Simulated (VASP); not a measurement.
# MgBe2Te2S (Imm2) in VASP: single point with PBEsol

Aim: the single point of MgBe2Te2S with PBEsol.

All numbers are computed with VASP 6.6.1; they aren't measurements. Logs are shortened: lines on timing, memory, paths and dates and some standing lists are left out, and cuts for length are marked.

### Step 1. The crystal as given

Symmetry: Imm2, No. 44, orthorhombic system. Conventional cell: a = 3.979 Å, b = 3.979 Å, c = 16.880 Å, α = 90.00°, β = 90.00°, γ = 90.00°. Be (site symmetry mm2) has 2 S at 2.44 Å and 2 Te at 2.44 Å as nearest neighbours. Be (site symmetry mm2) has 4 Te at 2.44 Å as nearest neighbours. Mg (site symmetry mm2) is surrounded by 2 S at 2.44 Å and 2 Te at 2.44 Å. S (site symmetry mm2) is surrounded by 2 Be at 2.44 Å and 2 Mg at 2.44 Å. Te (site symmetry mm2) has 4 Be at 2.44 Å as nearest neighbours. Te (site symmetry mm2) has 2 Be at 2.44 Å and 2 Mg at 2.44 Å as nearest neighbours.

The cell was built by a generator and needn't be a form met in nature.

### Step 2. Single point, PBEsol

Contents of INCAR:

```
PREC = Accurate
ENCUT = 520
EDIFF = 1E-6
ISMEAR = 0
SIGMA = 0.1
LREAL = F
LASPH = T
NELM = 60
ALGO = Normal
ISIF = 2
LWAVE = F
LCHARG = F
GGA = PS
NBANDS = 21
```

Contents of KPOINTS:

```
regular mesh
0
Gamma
  6 6 6
```

Contents of POSCAR:

```
MgBe2Te2S
1.0
    2.8133300000      2.8133300000      0.0000000000
   -2.8133300000      2.8133300000      0.0000000000
    2.8133300000      0.0000000000      8.4400000000
Be Mg S Te
2 1 1 2
Direct
    0.3333330000      0.6666670000      0.3333330000
    0.6666670000      0.3333330000      0.6666670000
    0.0000000000      0.0000000000      0.0000000000
    0.4166670000      0.0833330000      0.1666670000
    0.7500000000      0.7500000000      0.5000000000
    0.0833330000      0.4166670000      0.8333330000
```

Potentials or basis: VASP PAW PBE potentials, release 64 (Be, Mg, S, Te).

The run is started by

```bash
> cat potpaw_PBE.64/Be/POTCAR potpaw_PBE.64/Mg/POTCAR potpaw_PBE.64/S/POTCAR potpaw_PBE.64/Te/POTCAR > POTCAR
> mpirun -np 1 vasp_std > vasp.out
```

OUTCAR:

```text
PREC = Accurate
   ENCUT = 520
   EDIFF = 1E-6
   ISMEAR = 0
   LREAL = F
   LASPH = T
   NELM = 60
   ISIF = 2
   GGA = PS

 ion  position               nearest neighbor table
   1  0.333  0.667  0.333-   4 2.44   4 2.44   5 2.44   5 2.44
   2  0.667  0.333  0.667-   6 2.44   6 2.44   5 2.44   5 2.44
   3  0.000  0.000  0.000-   6 2.44   4 2.44   4 2.44   6 2.44
   4  0.417  0.083  0.167-   1 2.44   1 2.44   3 2.44   3 2.44
   5  0.750  0.750  0.500-   1 2.44   2 2.44   1 2.44   2 2.44
   6  0.083  0.417  0.833-   2 2.44   2 2.44   3 2.44   3 2.44

  LATTYP: Found a body centered tetragonal cell.
 ALAT       =     3.9786494414
 C/A-ratio  =     4.2426457140

  Lattice vectors:

 A1 = (   2.8133300000,   0.0000000000,  -8.4400000000)
 A2 = (  -2.8133300000,   0.0000000000,  -8.4400000000)
 A3 = (   0.0000000000,   2.8133300000,   8.4400000000)

Analysis of symmetry for initial positions (statically):
=====================================================================
 Subroutine PRICEL returns:
 Original cell was already a primitive cell.

 Routine SETGRP: Setting up the symmetry group for a
 body centered tetragonal supercell.

 Subroutine GETGRP returns: Found  4 space group operations
 (whereof  4 operations were pure point group operations)
 out of a pool of 16 trial point group operations.

The static configuration has the point symmetry C_2v.

Analysis of symmetry for dynamics (positions and initial velocities):
=====================================================================
 Subroutine PRICEL returns:
 Original cell was already a primitive cell.

 Routine SETGRP: Setting up the symmetry group for a
 body centered tetragonal supercell.

 Subroutine GETGRP returns: Found  4 space group operations
 (whereof  4 operations were pure point group operations)
 out of a pool of 16 trial point group operations.

The dynamic configuration has the point symmetry C_2v.

 Subroutine INISYM returns: Found  4 space group operations
 (whereof  4 operations are pure point group operations),
 and found     1 'primitive' translations

----------------------------------------------------------------------------------------

                                     Primitive cell

  volume of cell :     133.6023

  direct lattice vectors                    reciprocal lattice vectors
     2.813330000  2.813330000  0.000000000     0.177725329  0.177725329 -0.059241706
[... 97 lines left out ...]
   NSW    =      0    number of steps for IOM
   IBRION =     -1    ionic relax: 0-MD 1-quasi-New 2-CG
   NFREE  =      0    steps in history (QN), initial steepest desc. (CG)
   ISIF   =      2    stress and relaxation
   ISYM   =      2    0-nonsym 1-usesym 2-fastsym
   POTIM  = 0.5000    time-step for ionic-motion
   TEBEG  =    0.0;   TEEND  =   0.0 temperature during run
   PSTRESS=    0.0 pullay stress
   NELECT =      24.0000    total number of electrons
   NUPDOWN=      -1.0000    fix difference up-down
   EMIN   =  10.00;   EMAX   =-10.00  energy-range for DOS
   EFERMI =   0.00;   METHOD = LEGACY
   ISMEAR =     0;   SIGMA  =   0.10  broadening in eV -4-tet -1-fermi 0-gaus
   EFERMI_NEDOS =   21; number of points for ismear=-14 and -15
   IALGO  =     38    algorithm
   IMIX   =      4    mixing-type and parameters
     AMIX     =   0.40;   BMIX     =  1.00
     AMIX_MAG =   1.60;   BMIX_MAG =  1.00
  volume/ion in A,a.u.               =      22.27       150.27
  Fermi-wavevector in a.u.,A,eV,Ry     =   0.923721  1.745579 11.609305  0.853260
  Thomas-Fermi vector in A             =   2.049388
   LORBIT       =      0    0 simple, 1 ext, 2 COOP (PROOUT), +10 PAW based schemes
   GGA     = PS    functional components
   LHFCALC =     F    Hartree Fock is set to
   AEXX    =    0.0000 exact exchange contribution
   IVDW    =     0    specifies the selected vdW correction
   LEPSILON=     F    determine dielectric tensor
   LRPA    =     F    only Hartree local field effects (RPA)
 non-spin polarized calculation
 Gauss-broadening in eV      SIGMA  =   0.10
  energy-cutoff  :      520.00
  volume of cell :      133.60
 maximum number of plane-waves:      3679
 NGX is ok and might be reduce to    30
   NGX = 15   NGY = 15   NGZ = 33

 number of electron      24.0000000 magnetization

 Free energy of the ion-electron system (eV)
  ---------------------------------------------------
  ext. energy  EPLUGINS =         0.00000000
  ---------------------------------------------------
  free energy    TOTEN  =       -23.99597084 eV

  energy without entropy =      -23.99597084  energy(sigma->0) =      -23.99597084

 E-fermi :   4.2680     XC(G=0):  -9.0319

 val. band max:        3.8040166123   @ k =   0.0000   0.0000   0.0000
 cond. band min:       6.0900023095   @ k =   0.5000   0.5000   0.0000
 fundamental gap:      2.2859856972
 Fermi energy:         4.2679727365

 k-point     1 :       0.0000    0.0000    0.0000
  band No.  band energies     occupation
      1      -8.3257      2.00000
      2      -7.4634      2.00000
      3      -6.9651      2.00000
      4      -0.0893      2.00000
      5       0.5406      2.00000
      6       1.8974      2.00000
[... 565 lines left out ...]
     20      10.2241      0.00000
     21      11.0450      0.00000

 [... further k-points ...]

------------------------ aborting loop because EDIFF is reached ----------------------------------------

  FORCE on cell =-STRESS in cart. coord.  units (eV):
  Direction    XX          YY          ZZ          XY          YZ          ZX
  --------------------------------------------------------------------------------------
  -------------------------------------------------------------------------------------
  Total        2.4266559      2.4266559      1.9165527     -2.2981094      0.0000000      0.0000000
  in kB       29.1008031     29.1008031     22.9835738    -27.5592560      0.0000000      0.0000000
  external PRESSURE =      27.0617267 kB  Pullay stress =       0.0000000 kB

 VOLUME and BASIS-vectors are now :
 -----------------------------------------------------------------------------
  energy-cutoff  :      520.00
  volume of cell :      133.60
      direct lattice vectors                 reciprocal lattice vectors
     2.813330000  2.813330000  0.000000000     0.177725329  0.177725329 -0.059241706
    -2.813330000  2.813330000  0.000000000    -0.177725329  0.177725329  0.059241706
     2.813330000  0.000000000  8.440000000     0.000000000  0.000000000  0.118483412

 POSITION                                       TOTAL-FORCE (eV/Angst)
 -----------------------------------------------------------------------------------
     -0.00000      2.81333      2.81333         0.000000     -0.000000     -1.169840
      2.81333      2.81333      5.62667         0.000000     -0.000000     -0.078241
      0.00000      0.00000      0.00000         0.000000     -0.000000      2.992502
      1.40667      1.40667      1.40667         0.000000     -0.000000      1.551161
      1.40667      4.21999      4.22000         0.000000      0.000000     -0.288345
      1.40666      1.40667      7.03333        -0.000000     -0.000000     -3.007235
 -----------------------------------------------------------------------------------
    total drift:                               -0.000772      0.000019      0.000152

  FREE ENERGIE OF THE ION-ELECTRON SYSTEM (eV)
  ---------------------------------------------------
  free  energy   TOTEN  =       -23.9959708401 eV

  energy  without entropy=      -23.9959708401  energy(sigma->0) =      -23.99597084
```

OSZICAR:

```text
N       E                     dE             d eps       ncg     rms          rms(c)
DAV:   1     0.888890875038E+02    0.88889E+02   -0.90891E+03  1932   0.921E+02
DAV:   2    -0.161579899905E+02   -0.10505E+03   -0.99791E+02  2433   0.148E+02
DAV:   3    -0.244009284050E+02   -0.82429E+01   -0.81949E+01  2489   0.465E+01
DAV:   4    -0.245459468500E+02   -0.14502E+00   -0.14491E+00  2716   0.698E+00
DAV:   5    -0.245483313314E+02   -0.23845E-02   -0.23844E-02  2650   0.808E-01    0.652E+00
DAV:   6    -0.240760334057E+02    0.47230E+00   -0.57206E-01  2422   0.362E+00    0.445E+00
DAV:   7    -0.240027668899E+02    0.73267E-01   -0.52854E-01  2336   0.307E+00    0.166E+00
DAV:   8    -0.239946112210E+02    0.81557E-02   -0.45391E-02  2528   0.117E+00    0.502E-01
DAV:   9    -0.239957196755E+02   -0.11085E-02   -0.10633E-02  2355   0.551E-01    0.132E-01
DAV:  10    -0.239958612648E+02   -0.14159E-03   -0.42177E-04  2633   0.109E-01    0.800E-02
DAV:  11    -0.239959532961E+02   -0.92031E-04   -0.94965E-05  2367   0.471E-02    0.209E-02
DAV:  12    -0.239959669893E+02   -0.13693E-04   -0.13184E-05  2519   0.200E-02    0.129E-02
DAV:  13    -0.239959707047E+02   -0.37154E-05   -0.40623E-06  2356   0.106E-02    0.469E-03
DAV:  14    -0.239959708401E+02   -0.13534E-06   -0.10386E-06  1966   0.590E-03
   1 F= -.23995971E+02 E0= -.23995971E+02  d E =-.118122E-12
```

stdout:

```text
POSCAR found type information on POSCAR BeMgS Te
 POSCAR found :  4 types and       6 ions
 scaLAPACK will be used
 -----------------------------------------------------------------------------
|                                                                             |
|                                                                             |
|     You enforced a specific xc type in the INCAR file but a different       |
|     I HOPE YOU KNOW WHAT YOU ARE DOING!                                     |
|                                                                             |
 -----------------------------------------------------------------------------

 LDA part: xc-table for (Slater+PW92), standard interpolation
 POSCAR, INCAR and KPOINTS ok, starting setup
 FFT: planning ... GRIDC
 FFT: planning ... GRID_SOFT
 FFT: planning ... GRID
 WAVECAR not read
 entering main loop
```

It took 94 s on 1 thread of Intel Xeon Platinum 8488C (Sapphire Rapids), shared host; peak memory 0.33 GiB.

What came out:

| Quantity | Value |
| --- | --- |
| Free energy | -23.9960 eV |
| Pressure | 2.7 GPa |
| Largest force | 3.007 eV/Å |
| Band gap on the k mesh | 2.29 eV, indirect (least direct gap 2.57 eV) |

Forces in eV/Å, atoms in the order of the input:
```
Be   0.000  0.000 -1.170
Be   0.000  0.000 -0.078
Mg   0.000  0.000  2.993
S    0.000  0.000  1.551
Te   0.000  0.000 -0.288
Te   0.000  0.000 -3.007
```

Caveat: the PAW data sets were made with another functional, which shifts forces and pressure a little; spin-orbit coupling is left out, which moves the levels of the heavy elements. A k mesh can miss the band edges.
